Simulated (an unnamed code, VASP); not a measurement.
## One calculation of AlIn2, two programs

INCAR

```
SYSTEM = AlIn2
PREC     = Accurate       ! precision mode
ENCUT    = 600            ! plane-wave cutoff, eV
EDIFF    = 1E-6           ! SCF threshold, eV
ISMEAR   = 0              ! smearing method
SIGMA    = 0.1            ! smearing width, eV
LREAL    = .FALSE.        ! projectors in reciprocal space
LASPH    = .TRUE.         ! aspherical terms in the spheres
NELM     = 100            ! most SCF steps
ALGO     = Normal         ! electronic algorithm
ISIF     = 3              ! what is computed and relaxed
LWAVE    = .FALSE.        ! write WAVECAR
LCHARG   = .FALSE.        ! write CHGCAR
GGA      = PE             ! functional
IBRION   = 2              ! ionic algorithm
NSW      = 90             ! ionic steps
EDIFFG   = -0.04          ! ionic threshold
```

File KPOINTS:

```
Automatic mesh
0
G
  4 4 4
  0 0 0
```

The input POSCAR:

```
AlIn2
1.0
    4.4870856700      0.0000000000      0.0000000000
    0.0000000000      4.4870856700      0.0000000000
    0.0000000000      0.0000000000      3.9208795200
Al In
1 2
Direct
    0.0000000000      0.0000000000      0.0000000000
    0.0000000000      0.5000000000      0.0000000000
    0.5000000000      0.0000000000      0.0000000000
```

Input for the unnamed code:

```yaml
crystal:
  lattice:
    - [4.48708567, 0.0, 0.0]
    - [0.0, 4.48708567, 0.0]
    - [0.0, 0.0, 3.92087952]
  atoms:
    - { symbol: Al, position: [0.0, 0.0, 0.0] }
    - { symbol: In, position: [0.0, 0.5, 0.0] }
    - { symbol: In, position: [0.5, 0.0, 0.0] }
basis:
  ecutwfc: 420
kpoints:
  mp_grid: { grid: [4, 4, 4] }
hamiltonian:
  xc: pbe
scf:
  occupations: { method: gaussian, width: 0.1 }
  lower_state_search: "off"
output:
  forces: true
  stress: true
  eigenvalues: true
relax:
  adjacent_minimum: "off"
  f_tol: 0.04
  max_steps: 70
  cell: { stress_tol: 0.4 }
```

Change from the starting cell: species swapped into the CuI2 type (P4/mmm, No. 123).

Alike in both runs: task relaxation of cell and atoms; functional PBE; k mesh 4 × 4 × 4; occupations gaussian, width 0.1 eV; no spin polarisation.

|  | VASP | unnamed code |
| --- | --- | --- |
| version | VASP 6.6.1 | unnamed code |
| potentials or method | VASP PAW PBE potentials, release 64 (Al, In_d) | scalar-relativistic, plane waves, PAW |
| plane-wave cutoff (eV) | 600 | 420 |
| valence electrons in the cell | 29 | 29 |

```tsv
	VASP	unnamed code	unnamed code less VASP
gap on the k mesh at the Fermi level, each at its own relaxed structure (eV)	none	none	-
relaxed volume (Å³/atom)	30.53	30.45	-0.075
relaxed cell length with the largest relative difference (Å)	2.951	2.948	-0.0025
energy change over the relaxation (meV/atom)	-1279	-1287	-7.2
```

A gap of «none» marks a metal or a gap that the smearing closes.

Caveats: the k mesh is coarse (spacing up to 0.40 Å⁻¹), so the values aren't converged; the volume moved by over 15 % (VASP).

Run times:

- unnamed code: 38 s of wall time on 1 thread of an Intel Xeon Platinum 8259CL (Skylake/Cascade Lake), started by `dft run input.yaml --threads 1 --pin off --max-ram 2048MiB --backend cpu --events-out ev --progress --plain --runs-dir out`.

Each time is that of a single run on a shared host, so it is rough. The unnamed code's time covers its whole relaxation, of 15 steps. The unnamed code was a development build.
